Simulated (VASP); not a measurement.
# SrCaF4 (an interface model) in VASP: a series of runs

SrCaF4 (an interface model) is run at these levels: r2SCAN, PBEsol; tasks: single point.

Program: VASP 6.6.1. These are calculated values, not measurements. Logs are shortened: lines on timing, memory, paths and dates and some standing lists are left out, and cuts for length are marked.

### Step 1. The cell of the first run

The cell holds layers of an interface, 12 atoms: a = 4.072 Å, b = 4.072 Å, c = 11.023 Å, α = 90.00°, β = 90.00°, γ = 90.00°.

### Step 2. Single point, r2SCAN

Contents of POSCAR:

```
SrCaF4
1.0
    2.8794790000      2.8794790000      0.0000000000
   -2.8794790000      2.8794790000      0.0000000000
    0.0000000000      0.0000000000     11.0225750000
F Ca Sr
8 2 2
Direct
    0.0000000000      0.5000000000      0.1114830000
    0.0000000000      0.5000000000      0.6114830000
    0.5000000000      0.0000000000      0.3505670000
    0.5000000000      0.0000000000      0.8724000000
    0.5000000000      0.0000000000      0.1114830000
    0.5000000000      0.0000000000      0.6114830000
    0.0000000000      0.5000000000      0.3505670000
    0.0000000000      0.5000000000      0.8724000000
    0.0000000000      0.0000000000      0.9923790000
    0.5000000000      0.5000000000      0.2305790000
    0.0000000000      0.0000000000      0.4807510000
    0.5000000000      0.5000000000      0.7422090000
```

Contents of INCAR.step1:

```
PREC     = Accurate       # precision mode
ENCUT    = 580            # plane-wave cutoff, eV
ISMEAR   = -1             # smearing method
SIGMA    = 0.05           # smearing width, eV
LREAL    = F              # projectors in reciprocal space
LASPH    = T              # aspherical terms in the spheres
NELM     = 120            # most SCF steps
NBANDS   = 60             # bands
GGA      = PE             # functional
ALGO     = Normal         # electronic algorithm
EDIFF    = 1E-5           # SCF threshold, eV
LWAVE    = T              # write WAVECAR
LCHARG   = F              # write CHGCAR
GGA_COMPAT= F
```

Contents of INCAR.step2:

```
PREC     = Accurate       # precision mode
ENCUT    = 580            # plane-wave cutoff, eV
EDIFF    = 1E-6           # SCF threshold, eV
ISMEAR   = -1             # smearing method
SIGMA    = 0.05           # smearing width, eV
LREAL    = F              # projectors in reciprocal space
LASPH    = T              # aspherical terms in the spheres
NELM     = 120            # most SCF steps
ALGO     = Normal         # electronic algorithm
ISIF     = 2              # what is computed and relaxed
LWAVE    = F              # write WAVECAR
LCHARG   = T              # write CHGCAR
METAGGA  = R2SCAN         # meta-GGA
LMIXTAU  = T            
LELF     = T              # ELF
LVHAR    = T            
NBANDS   = 60             # bands
ISTART   = 1            
GGA_COMPAT= F
```

Contents of KPOINTS:

```
regular mesh
0
Gamma
  4 4 1
```

Potentials or basis: VASP PAW PBE potentials, release 64 (F, Ca_sv, Sr_sv).

Started as:

```sh
$ cat potpaw_PBE.64/F/POTCAR potpaw_PBE.64/Ca_sv/POTCAR potpaw_PBE.64/Sr_sv/POTCAR > POTCAR
$ cp INCAR.step1 INCAR
$ mpirun -np 1 vasp_std > vasp.out
$ cp INCAR.step2 INCAR
$ mpirun -np 1 vasp_std > vasp.out
```

OUTCAR:

```text
PREC = Accurate
   ENCUT = 580
   EDIFF = 1E-6
   ISMEAR = -1
   LREAL = F
   LASPH = T
   NELM = 120
   ISIF = 2
   METAGGA = R2SCAN
   ISTART = 1

 ion  position               nearest neighbor table
   1  0.000  0.500  0.111-  10 2.42  10 2.42   9 2.42   9 2.42
   2  0.000  0.500  0.611-  12 2.49  12 2.49  11 2.49  11 2.49
   3  0.500  0.000  0.351-  10 2.43  10 2.43  11 2.49  11 2.49
   4  0.500  0.000  0.872-   9 2.43   9 2.43  12 2.49  12 2.49
   5  0.500  0.000  0.111-  10 2.42  10 2.42   9 2.42   9 2.42
   6  0.500  0.000  0.611-  12 2.49  12 2.49  11 2.49  11 2.49
   7  0.000  0.500  0.351-  10 2.43  10 2.43  11 2.49  11 2.49
   8  0.000  0.500  0.872-   9 2.43   9 2.43  12 2.49  12 2.49
   9  0.000  0.000  0.992-   1 2.42   5 2.42   1 2.42   5 2.42   4 2.43   8 2.43   4 2.43   8 2.43
                            12 3.99  12 3.99  12 3.99  12 3.99
  10  0.500  0.500  0.231-   1 2.42   5 2.42   5 2.42   1 2.42   3 2.43   3 2.43   7 2.43   7 2.43
                            11 3.99  11 3.99  11 3.99  11 3.99
  11  0.000  0.000  0.481-   3 2.49   7 2.49   7 2.49   3 2.49   2 2.49   6 2.49   2 2.49   6 2.49
                            10 3.99  10 3.99  10 3.99  10 3.99  12 4.07  12 4.07  12 4.07  12 4.07
  12  0.500  0.500  0.742-   4 2.49   8 2.49   4 2.49   8 2.49   6 2.49   6 2.49   2 2.49   2 2.49
                             9 3.99   9 3.99   9 3.99   9 3.99  11 4.07  11 4.07  11 4.07  11 4.07

  LATTYP: Found a simple tetragonal cell.
 ALAT       =     4.0721982544
 C/A-ratio  =     2.7067874184

  Lattice vectors:

 A1 = (   2.8794790000,   2.8794790000,   0.0000000000)
 A2 = (  -2.8794790000,   2.8794790000,   0.0000000000)
 A3 = (   0.0000000000,   0.0000000000,  11.0225750000)

Analysis of symmetry for initial positions (statically):
=====================================================================
 Subroutine PRICEL returns:
 Original cell was already a primitive cell.

 Routine SETGRP: Setting up the symmetry group for a
 simple tetragonal supercell.

 Subroutine GETGRP returns: Found 16 space group operations
 (whereof  8 operations were pure point group operations)
 out of a pool of 16 trial point group operations.

The static configuration has the point symmetry C_4v.
 The point group associated with its full space group is D_4h.

Analysis of symmetry for dynamics (positions and initial velocities):
=====================================================================
 Subroutine PRICEL returns:
 Original cell was already a primitive cell.

 Routine SETGRP: Setting up the symmetry group for a
 simple tetragonal supercell.

 Subroutine GETGRP returns: Found 16 space group operations
 (whereof  8 operations were pure point group operations)
 out of a pool of 16 trial point group operations.

The dynamic configuration has the point symmetry C_4v.
 The point group associated with its full space group is D_4h.

 Subroutine INISYM returns: Found 16 space group operations
 (whereof  8 operations are pure point group operations),
 and found     1 'primitive' translations

----------------------------------------------------------------------------------------

                                     Primitive cell

  volume of cell :     182.7851

  direct lattice vectors                    reciprocal lattice vectors
     2.879479000  2.879479000  0.000000000     0.173642524  0.173642524  0.000000000
    -2.879479000  2.879479000  0.000000000    -0.173642524  0.173642524  0.000000000
     0.000000000  0.000000000 11.022575000     0.000000000  0.000000000  0.090722903

  length of vectors
     4.072198254  4.072198254 11.022575000     0.245567612  0.245567612  0.090722903

  position of ions in fractional coordinates (direct lattice)
     0.000000000  0.500000000  0.111483000
     0.000000000  0.500000000  0.611483000
     0.500000000  0.000000000  0.350567000
     0.500000000  0.000000000  0.872400000
     0.500000000  0.000000000  0.111483000
     0.500000000  0.000000000  0.611483000
     0.000000000  0.500000000  0.350567000
     0.000000000  0.500000000  0.872400000
     0.000000000  0.000000000  0.992379000
     0.500000000  0.500000000  0.230579000
     0.000000000  0.000000000  0.480751000
     0.500000000  0.500000000  0.742209000

  ion indices of the primitive-cell ions
   primitive index   ion index
                 1           1
                 2           2
                 3           3
                 4           4
                 5           5
                 6           6
                 7           7
                 8           8
                 9           9
                10          10
                11          11
                12          12

----------------------------------------------------------------------------------------

 KPOINTS: regular mesh

Automatic generation of k-mesh.
 Grid dimensions read from file:
 generate k-points for:    4    4    1

 Generating k-lattice:

  Cartesian coordinates                     Fractional coordinates (reciprocal lattice)
     0.043410631  0.043410631  0.000000000     0.250000000  0.000000000  0.000000000
    -0.043410631  0.043410631  0.000000000     0.000000000  0.250000000  0.000000000
     0.000000000  0.000000000  0.090722903     0.000000000  0.000000000  1.000000000

  Length of vectors
     0.061391903  0.061391903  0.090722903

  Shift w.r.t. Gamma in fractional coordinates (k-lattice)
     0.000000000  0.000000000  0.000000000

 Subroutine IBZKPT returns following result:
 ===========================================

 Found      6 irreducible k-points:

 Following reciprocal coordinates:
            Coordinates               Weight
  0.000000  0.000000  0.000000      1.000000
  0.250000  0.000000  0.000000      4.000000
  0.500000  0.000000  0.000000      2.000000
  0.250000  0.250000  0.000000      4.000000
  0.500000  0.250000  0.000000      4.000000
  0.500000  0.500000  0.000000      1.000000
   k-points           NKPTS =      6   k-points in BZ     NKDIM =      6   number of bands    NBANDS=     60
   number of dos      NEDOS =    301   number of ions     NIONS =     12
   total plane-waves  NPLWV =  92160
   dimension x,y,z NGX =    32 NGY =   32 NGZ =   90
   dimension x,y,z NGXF=    64 NGYF=   64 NGZF=  180
   ions per type =               8   2   2
   NGX,Y,Z   is equivalent  to a cutoff of  13.06, 13.06, 13.57 a.u.
   NGXF,Y,Z  is equivalent  to a cutoff of  26.13, 26.13, 27.15 a.u.
 SYSTEM =  unknown system
   PREC   = accura    normal or accurate (medium, high low for compatibility)
   ISTART =      1    job   : 0-new  1-cont  2-samecut
   ICHARG =      0    charge: 1-file 2-atom 10-const
   ISPIN  =      1    spin polarized calculation?
   LNONCOLLINEAR =      F non collinear calculations
   LSORBIT =      F    spin-orbit coupling
   LASPH  =      T    aspherical Exc in radial PAW
   ENCUT  =  580.0 eV  42.63 Ry    6.53 a.u.   8.00  8.00 21.64*2*pi/ulx,y,z
   NELM   =    120;   NELMIN=  2; NELMDL=  0     # of ELM steps
   EDIFF  = 0.1E-05   stopping-criterion for ELM
   LREAL  =      F    real-space projection
   EDIFFG = 0.1E-04   stopping-criterion for IOM
   NSW    =      0    number of steps for IOM
   IBRION =     -1    ionic relax: 0-MD 1-quasi-New 2-CG
   NFREE  =      0    steps in history (QN), initial steepest desc. (CG)
   ISIF   =      2    stress and relaxation
   ISYM   =      2    0-nonsym 1-usesym 2-fastsym
   POTIM  = 0.5000    time-step for ionic-motion
   TEBEG  =    0.0;   TEEND  =   0.0 temperature during run
   PSTRESS=    0.0 pullay stress
   NELECT =      96.0000    total number of electrons
   NUPDOWN=      -1.0000    fix difference up-down
   EMIN   =  10.00;   EMAX   =-10.00  energy-range for DOS
   EFERMI =   0.00;   METHOD = LEGACY
   ISMEAR =    -1;   SIGMA  =   0.05  broadening in eV -4-tet -1-fermi 0-gaus
   EFERMI_NEDOS =   21; number of points for ismear=-14 and -15
   IALGO  =     38    algorithm
   IMIX   =      4    mixing-type and parameters
     AMIX     =   0.40;   BMIX     =  1.00
     AMIX_MAG =   1.60;   BMIX_MAG =  1.00
  volume/ion in A,a.u.               =      15.23       102.79
  Fermi-wavevector in a.u.,A,eV,Ry     =   1.320844  2.496034 23.737126  1.744630
  Thomas-Fermi vector in A             =   2.450641
   LORBIT       =      0    0 simple, 1 ext, 2 COOP (PROOUT), +10 PAW based schemes
   METAGGA = R2SCAN    functional components
   LHFCALC =     F    Hartree Fock is set to
   AEXX    =    0.0000 exact exchange contribution
   IVDW    =     0    specifies the selected vdW correction
   LEPSILON=     F    determine dielectric tensor
   LRPA    =     F    only Hartree local field effects (RPA)
 non-spin polarized calculation
  energy-cutoff  :      580.00
  volume of cell :      182.79
 maximum number of plane-waves:      5872
 NGX is ok and might be reduce to    32
   NGX = 15   NGY = 15   NGZ = 43

 number of electron      96.0000064 magnetization

 Free energy of the ion-electron system (eV)
  ---------------------------------------------------
  ext. energy  EPLUGINS =         0.00000000
  ---------------------------------------------------
  free energy    TOTEN  =      -119.65617675 eV

  energy without entropy =     -119.65617675  energy(sigma->0) =     -119.65617675

 E-fermi :  -0.6117     XC(G=0):  -9.8495

 val. band max:       -1.8722992539   @ k =   0.0000   0.0000   0.0000
 cond. band min:       5.4565686759   @ k =   0.0000   0.0000   0.0000
 fundamental gap:      7.3288679299
 Fermi energy:        -0.6116883469

 k-point     1 :       0.0000    0.0000    0.0000
  band No.  band energies     occupation
      1     -39.6597      2.00000
      2     -39.6430      2.00000
      3     -33.0550      2.00000
      4     -33.0087      2.00000
      5     -22.9461      2.00000
      6     -22.8835      2.00000
[... 367 lines left out ...]
     59       9.3089      0.00000
     60       9.3309      0.00000

------------------------ aborting loop because EDIFF is reached ----------------------------------------

  FORCE on cell =-STRESS in cart. coord.  units (eV):
  Direction    XX          YY          ZZ          XY          YZ          ZX
  --------------------------------------------------------------------------------------
  -------------------------------------------------------------------------------------
  Total       -4.0427223     -4.0427223      1.4321824      0.0000000      0.0000000     -0.0000000
  in kB      -35.4359111    -35.4359111     12.5535925      0.0000000      0.0000000     -0.0000000
  external PRESSURE =     -19.4394099 kB  Pullay stress =       0.0000000 kB

 VOLUME and BASIS-vectors are now :
 -----------------------------------------------------------------------------
  energy-cutoff  :      580.00
  volume of cell :      182.79
      direct lattice vectors                 reciprocal lattice vectors
     2.879479000  2.879479000  0.000000000     0.173642524  0.173642524  0.000000000
    -2.879479000  2.879479000  0.000000000    -0.173642524  0.173642524  0.000000000
     0.000000000  0.000000000 11.022575000     0.000000000  0.000000000  0.090722903

 POSITION                                       TOTAL-FORCE (eV/Angst)
 -----------------------------------------------------------------------------------
     -1.43974      1.43974      1.22883         0.000000      0.000000     -0.000000
     -1.43974      1.43974      6.74012        -0.000000      0.000000      0.000000
      1.43974      1.43974      3.86415         0.000000      0.000000     -0.029542
      1.43974      1.43974      9.61609        -0.000000      0.000000      0.029542
      1.43974      1.43974      1.22883        -0.000000     -0.000000     -0.000000
      1.43974      1.43974      6.74012         0.000000      0.000000      0.000000
     -1.43974      1.43974      3.86415         0.000000     -0.000000     -0.029542
     -1.43974      1.43974      9.61609        -0.000000     -0.000000      0.029542
      0.00000      0.00000     10.93857        -0.000000      0.000000      0.001317
      0.00000      2.87948      2.54157         0.000000     -0.000000     -0.001317
      0.00000      0.00000      5.29911        -0.000000     -0.000000     -0.000820
      0.00000      2.87948      8.18105         0.000000      0.000000      0.000820
 -----------------------------------------------------------------------------------
    total drift:                               -0.000000      0.000000     -0.700652

  FREE ENERGIE OF THE ION-ELECTRON SYSTEM (eV)
  ---------------------------------------------------
  free  energy   TOTEN  =      -119.6561767462 eV

  energy  without entropy=     -119.6561767462  energy(sigma->0) =     -119.65617675
```

Wall time 10 min (1 thread of Intel Xeon 8259CL, shared host); peak memory 0.36 GiB.

What came out:

```yaml
Free_energy: -119.6562 eV
Pressure: -1.9 GPa
Largest_force: 0.030 eV/Å
Band_gap_on_the_k_mesh: 7.33 eV
```

Forces in eV/Å, atoms in the order of the input:
```
F    0.000  0.000  0.000
F    0.000  0.000  0.000
F    0.000  0.000 -0.030
F    0.000  0.000  0.030
F    0.000  0.000  0.000
F    0.000  0.000  0.000
F    0.000  0.000 -0.030
F    0.000  0.000  0.030
Ca   0.000  0.000  0.001
Ca   0.000  0.000 -0.001
Sr   0.000  0.000 -0.001
Sr   0.000  0.000  0.001
```

Levels at points of the mesh, in eV from the valence-band top:
```
           k point  band 45  band 46  band 47  band 48  band 49  band 50  band 51  band 52
(0.00, 0.00, 0.00)    -0.37    -0.37    -0.15     0.00     7.33     8.34     8.96     8.97
(0.50, 0.00, 0.00)    -0.73    -0.73    -0.13    -0.13     8.84     8.84     9.72     9.72
(0.50, 0.50, 0.00)    -0.26    -0.26    -0.23    -0.23     8.33     8.33     8.85     8.85
```

Caveat: the k points lie up to 0.57 Å⁻¹ apart; the PAW data sets were made with another functional, which shifts forces and pressure a little.

### Step 3. Single point, PBEsol

Contents of INCAR:

```
SYSTEM = SrCaF4
  ALGO = Normal
  EDIFF = 1E-6
  ENCUT = 520
  GGA = PS
  GGA_COMPAT = .FALSE.
  ISIF = 2
  ISMEAR = -1
  LASPH = .TRUE.
  LCHARG = .FALSE.
  LREAL = .FALSE.
  LWAVE = .FALSE.
  NBANDS = 60
  NELM = 120
  PREC = Accurate
  SIGMA = 0.05
```

Contents of KPOINTS:

```
k-points
0
G
  6 6 2
  0 0 0
```

POSCAR, as its differences from that of step 2:

```diff
@@ -4,3 +4,3 @@
    -2.8794790000      2.8794790000      0.0000000000
-    0.0000000000      0.0000000000     11.0225750000
+    0.0000000000      0.0000000000     11.0225746513
 F Ca Sr
```

Potentials or basis: VASP PAW PBE potentials, release 64 (F, Ca_sv, Sr_sv).

Started as:

```sh
$ cat potpaw_PBE.64/F/POTCAR potpaw_PBE.64/Ca_sv/POTCAR potpaw_PBE.64/Sr_sv/POTCAR > POTCAR
$ mpirun -np 1 vasp_std > vasp.out
```

Run time: 7.8 min. Hardware: 1 thread of Intel Xeon 8259CL, shared host; peak memory 0.37 GiB.

It converged, with:

```yaml
Free_energy: -70.6881 eV
Pressure: -2.8 GPa
Largest_force: 0.012 eV/Å
Band_gap_on_the_k_mesh: 6.52 eV
```

Forces in eV/Å, atoms in the order of the input:
```
F    0.000  0.000  0.000
F    0.000  0.000  0.000
F    0.000  0.000 -0.012
F    0.000  0.000  0.012
F    0.000  0.000  0.000
F    0.000  0.000  0.000
F    0.000  0.000 -0.012
F    0.000  0.000  0.012
Ca   0.000  0.000  0.001
Ca   0.000  0.000 -0.001
Sr   0.000  0.000  0.001
Sr   0.000  0.000 -0.001
```

Stress tensor (GPa, compression positive):
```
-4.34  0.00  0.00
 0.00 -4.34  0.00
 0.00  0.00  0.22
```

Levels at points of the mesh, in eV from the valence-band top:
```
           k point  band 44  band 45  band 46  band 47  band 48  band 49  band 50  band 51  band 52  band 53
(0.00, 0.00, 0.00)    -0.42    -0.37    -0.37    -0.15     0.00     6.52     7.67     8.24     8.25     8.62
(0.50, 0.00, 0.00)    -0.77    -0.73    -0.73    -0.13    -0.13     8.12     8.12     8.88     8.88     9.20
(0.50, 0.50, 0.00)    -0.36    -0.26    -0.26    -0.24    -0.24     7.66     7.66     8.16     8.16     8.87
(0.00, 0.00, 0.50)    -0.44    -0.44    -0.37    -0.37    -0.24     7.04     7.06     7.96     8.02     8.63
(0.50, 0.00, 0.50)    -0.79    -0.54    -0.54    -0.26    -0.26     8.24     8.24     8.88     8.88     8.94
(0.50, 0.50, 0.50)    -0.32    -0.30    -0.30    -0.29    -0.29     7.75     7.75     8.01     8.01     8.87
```

Caveat: the PAW data sets were made with another functional, which shifts forces and pressure a little.
